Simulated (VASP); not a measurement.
Input:

```xyz
3
Lattice="0.0000 3.0535 3.0535 3.0535 0.0000 3.0535 3.0535 3.0535 0.0000" Properties=species:S:1:pos:R:3 pbc="T T T"
Pb     0.0000     0.0000     0.0000
F      1.5268     1.5268     1.5268
F      4.5803     4.5803     4.5803
```

Computed with PW91 GGA, VASP's PBE PAW potentials (set 64) (plane waves; VASP). Numerical set-up: 520 eV cut-off, 7×7×7 Γ-centred mesh, Gaussian smearing of 0.050 eV, potentials Pb_d F.

Task: The job: PbF₂ (fluorite), 3 atoms, PW91, static run, 520 eV, 7×7×7 Γ-centred mesh. Roughly how much core time does it take on a busy server core?

Result: About 10 core-seconds (one run on a shared machine, a rough figure). It had 20 irreducible k-points, 18 bands, up to 1548 plane waves and 15 electronic steps.

The compound is PbF2 in the fluorite structure, the β form. This cell is one point of a volume scan, at 1.06 of the reference volume.
